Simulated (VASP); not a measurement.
# Te2Os (Fm-3m) in VASP: single point with r2SCAN+U

Aim: the single point of Te2Os with r2SCAN+U.

Everything below comes from runs of VASP 6.6.1. Logs are shortened: lines on timing, memory, paths and dates and some standing lists are left out, and cuts for length are marked.

### 1 The cell of the first run

Symmetry: Fm-3m, No. 225, cubic system. The conventional cell has a = 6.711 Å, b = 6.711 Å, c = 6.711 Å, α = 90.00°, β = 90.00°, γ = 90.00°. Within 3.8 Å of Os (site symmetry m-3m) lie 8 Te at 2.91 Å. Te (site symmetry -43m) has 4 Os at 2.91 Å and 6 Te at 3.36 Å within 3.8 Å.

### 2 Single point, r2SCAN+U, collinear spin

POSCAR

```
Te2Os
1.0
    0.0000000000      3.3554655800      3.3554655800
    6.7109311600      3.3554655800      3.3554655800
    6.7109311600      6.7109311600      0.0000000000
Os Te
2 4
Direct
    0.0000000000      0.0000000000      0.0000000000
    0.0000000000      0.0000000000      0.5000000000
    0.2500000000      0.2500000000      0.0000000000
    0.7500000000      0.7500000000      0.0000000000
    0.2500000000      0.2500000000      0.5000000000
    0.7500000000      0.7500000000      0.5000000000
```

INCAR.step1

```
SYSTEM = Te2Os
  PREC = Accurate
  ENCUT = 660
  ISMEAR = 0
  SIGMA = 0.05
  LREAL = .FALSE.
  LASPH = .TRUE.
  NELM = 200
  ISPIN = 2
  MAGMOM = 0.43 0.43 -0.08 -0.08 -0.08 -0.08
  LMAXMIX = 4
  LDAU = .TRUE.
  LDAUTYPE = 1
  LDAUL = 2 -1
  LDAUU = 2.5 0
  LDAUJ = 0.7 0
  NBANDS = 33
  GGA = PE
  ALGO = Normal
  EDIFF = 1E-5
  LWAVE = .TRUE.
  LCHARG = .FALSE.
  GGA_COMPAT = .FALSE.
```

INCAR.step2

```
SYSTEM = Te2Os
  PREC = Accurate
  ENCUT = 660
  EDIFF = 1E-6
  ISMEAR = 0
  SIGMA = 0.05
  LREAL = .FALSE.
  LASPH = .TRUE.
  NELM = 200
  ALGO = Normal
  ISIF = 2
  LWAVE = .FALSE.
  LCHARG = .FALSE.
  ISPIN = 2
  MAGMOM = 0.43 0.43 -0.08 -0.08 -0.08 -0.08
  LORBIT = 11
  LMAXMIX = 4
  LDAU = .TRUE.
  LDAUTYPE = 1
  LDAUL = 2 -1
  LDAUU = 2.5 0
  LDAUJ = 0.7 0
  LDAUPRINT = 1
  METAGGA = R2SCAN
  LMIXTAU = .TRUE.
  NBANDS = 33
  ISTART = 1
  GGA_COMPAT = .FALSE.
```

KPOINTS

```
regular mesh
0
G
  5 5 5
  0 0 0
```

Potentials or basis: VASP PAW PBE potentials, release 64 (Os, Te).

Command:

```console
$ cat potpaw_PBE.64/Os/POTCAR potpaw_PBE.64/Te/POTCAR > POTCAR
$ cp INCAR.step1 INCAR
$ mpirun -np 1 vasp_std > vasp.out
$ cp INCAR.step2 INCAR
$ mpirun -np 1 vasp_std > vasp.out
```

OUTCAR:

```text
SYSTEM = Te2Os
   PREC = Accurate
   ENCUT = 660
   EDIFF = 1E-6
   ISMEAR = 0
   LREAL = .FALSE.
   LASPH = .TRUE.
   NELM = 200
   ISIF = 2
   ISPIN = 2
   LORBIT = 11
   METAGGA = R2SCAN
   ISTART = 1

 ion  position               nearest neighbor table
   1  0.000  0.000  0.000-   4 2.91   6 2.91   3 2.91   4 2.91   6 2.91   5 2.91   5 2.91   3 2.91

   2  0.000  0.000  0.500-   6 2.91   4 2.91   4 2.91   5 2.91   6 2.91   3 2.91   3 2.91   5 2.91

   3  0.250  0.250  0.000-   1 2.91   2 2.91   1 2.91   2 2.91   6 3.36   4 3.36   6 3.36   4 3.36
                             6 3.36   6 3.36
   4  0.750  0.750  0.000-   1 2.91   2 2.91   2 2.91   1 2.91   3 3.36   5 3.36   5 3.36   3 3.36
                             5 3.36   5 3.36
   5  0.250  0.250  0.500-   2 2.91   1 2.91   1 2.91   2 2.91   4 3.36   4 3.36   6 3.36   6 3.36
                             4 3.36   4 3.36
   6  0.750  0.750  0.500-   2 2.91   1 2.91   1 2.91   2 2.91   3 3.36   5 3.36   3 3.36   5 3.36
                             3 3.36   3 3.36

  LATTYP: Found a simple tetragonal cell.
 ALAT       =     4.7453449313
 C/A-ratio  =     1.4142135624

  Lattice vectors:

 A1 = (   0.0000000000,  -3.3554655800,   3.3554655800)
 A2 = (   0.0000000000,  -3.3554655800,  -3.3554655800)
 A3 = (   6.7109311600,   0.0000000000,   0.0000000000)

Analysis of symmetry for initial positions (statically):
=====================================================================
 Subroutine PRICEL returns following result:

  LATTYP: Found a face centered cubic cell.
 ALAT       =     6.7109311600
[... 12 lines left out ...]
 Subroutine GETGRP returns: Found 16 space group operations
 (whereof 16 operations were pure point group operations)
 out of a pool of 16 trial point group operations.

The static configuration has the point symmetry D_4h.

Analysis of symmetry for dynamics (positions and initial velocities):
=====================================================================
 Subroutine PRICEL returns following result:

  LATTYP: Found a face centered cubic cell.
 ALAT       =     6.7109311600
[... 12 lines left out ...]
 Subroutine GETGRP returns: Found 16 space group operations
 (whereof 16 operations were pure point group operations)
 out of a pool of 16 trial point group operations.

The dynamic configuration has the point symmetry D_4h.

Analysis of structural, dynamic, and magnetic symmetry:
=====================================================================
 Subroutine PRICEL returns following result:

  LATTYP: Found a face centered cubic cell.
 ALAT       =     6.7109311600
[... 12 lines left out ...]
 Subroutine GETGRP returns: Found 16 space group operations
 (whereof 16 operations were pure point group operations)
[... 204 lines left out ...]

 number of electron      39.9999999 magnetization       0.0120487

 Free energy of the ion-electron system (eV)
  ---------------------------------------------------
  ext. energy  EPLUGINS =         0.00000000
  ---------------------------------------------------
  free energy    TOTEN  =      -201.69869571 eV

  energy without entropy =     -201.69625285  energy(sigma->0) =     -201.69747428

 E-fermi :   7.7359     XC(G=0): -11.0501

 val. band max:        7.7332312632   @ k =   0.4000   0.0000   0.0000
 cond. band min:       7.7495228660   @ k =   0.4000   0.0000   0.0000
 fundamental gap:      0.0162916028
 Fermi energy:         7.7358953069

 spin component 1

 k-point     1 :       0.0000    0.0000    0.0000
  band No.  band energies     occupation
      1      -7.0122      1.00000
      2      -5.2063      1.00000
      3      -4.0712      1.00000
      4      -2.2007      1.00000
      5      -0.0546      1.00000
      6       1.9767      1.00000
[... 619 lines left out ...]
     31      13.1652      0.00000
     32      13.3511      0.00000
 Fermi energy:         7.7358953069

 spin component 2

 k-point     1 :       0.0000    0.0000    0.0000
  band No.  band energies     occupation
      1      -7.0141      1.00000
      2      -5.2087      1.00000
      3      -4.0725      1.00000
      4      -2.2033      1.00000
      5      -0.0553      1.00000
      6       1.9817      1.00000
[... 619 lines left out ...]
     31      13.1681      0.00000
     32      13.3526      0.00000
 [bands above 32 left out]

------------------------ aborting loop because EDIFF is reached ----------------------------------------

  FORCE on cell =-STRESS in cart. coord.  units (eV):
  Direction    XX          YY          ZZ          XY          YZ          ZX
  --------------------------------------------------------------------------------------
  -------------------------------------------------------------------------------------
  Total       -8.0466399     -8.2591280     -8.2591280      0.0000000      0.0000000     -0.0000000
  in kB      -85.3113462    -87.5641679    -87.5641679      0.0000000      0.0000000     -0.0000000
  external PRESSURE =     -86.8132273 kB  Pullay stress =       0.0000000 kB

 VOLUME and BASIS-vectors are now :
 -----------------------------------------------------------------------------
  energy-cutoff  :      660.00
  volume of cell :      151.12
      direct lattice vectors                 reciprocal lattice vectors
     0.000000000  3.355465580  3.355465580    -0.149010618  0.149010618  0.149010618
     6.710931160  3.355465580  3.355465580     0.149010618 -0.149010618  0.149010618
     6.710931160  6.710931160  0.000000000     0.000000000  0.149010618 -0.149010618

 POSITION                                       TOTAL-FORCE (eV/Angst)
 -----------------------------------------------------------------------------------
      0.00000      0.00000      0.00000         0.000000      0.000000     -0.000000
      3.35547      3.35547      0.00000         0.000000      0.000000     -0.000000
      1.67773      1.67773      1.67773         0.000000     -0.000000      0.000000
      5.03320      5.03320      5.03320        -0.000000     -0.000000     -0.000000
      5.03320      5.03320      1.67773         0.000000     -0.000000     -0.000000
      8.38866      8.38866      5.03320        -0.000000      0.000000     -0.000000
 -----------------------------------------------------------------------------------
    total drift:                                0.000000      0.000000      0.000000

  FREE ENERGIE OF THE ION-ELECTRON SYSTEM (eV)
  ---------------------------------------------------
  free  energy   TOTEN  =      -201.6986957103 eV

  energy  without entropy=     -201.6962528469  energy(sigma->0) =     -201.69747428

 total charge

# of ion       s       p       d       tot
------------------------------------------
    1        0.457   0.413   6.182   7.052
    2        0.457   0.413   6.182   7.052
    3        1.419   1.828   0.074   3.321
    4        1.419   1.828   0.074   3.321
    5        1.419   1.828   0.074   3.321
    6        1.419   1.828   0.074   3.321
--------------------------------------------------
tot          6.589   8.137  12.663  27.388

 magnetization (x)

# of ion       s       p       d       tot
------------------------------------------
    1        0.000   0.000   0.011   0.011
    2        0.000   0.000   0.011   0.011
    3        0.000  -0.002   0.000  -0.001
    4        0.000  -0.002   0.000  -0.001
    5        0.000  -0.002   0.000  -0.001
    6        0.000  -0.002   0.000  -0.001
--------------------------------------------------
tot          0.002  -0.007   0.022   0.017
```

Run time: 51 min. Hardware: 1 thread of Intel Xeon 8259CL, shared host; peak memory 0.87 GiB.

What came out:

```yaml
Free_energy: -201.6987 eV
Pressure: -8.7 GPa
Band_gap_on_the_k_mesh: zero (filled and empty bands overlap)
Net_moment: 0.01 μB per cell
Valence_electrons_inside_the_program's_atomic_spheres: Os 7.05; Te 3.32
```

Eigenvalues of the final occupation matrices:
```
    site  spin  trace               eigenvalues
site 1 d     1   3.13  0.50 0.51 0.51 0.80 0.80
site 1 d     2   3.12  0.50 0.50 0.50 0.80 0.81
site 2 d     1   3.13  0.50 0.51 0.51 0.80 0.80
site 2 d     2   3.12  0.50 0.50 0.50 0.80 0.81
```

Caveat: the cell stands under tension; the PAW data sets were made with another functional, which shifts forces and pressure a little; spin-orbit coupling is left out, which moves the levels of the heavy elements; the U is typed as a test and isn't derived for this compound.
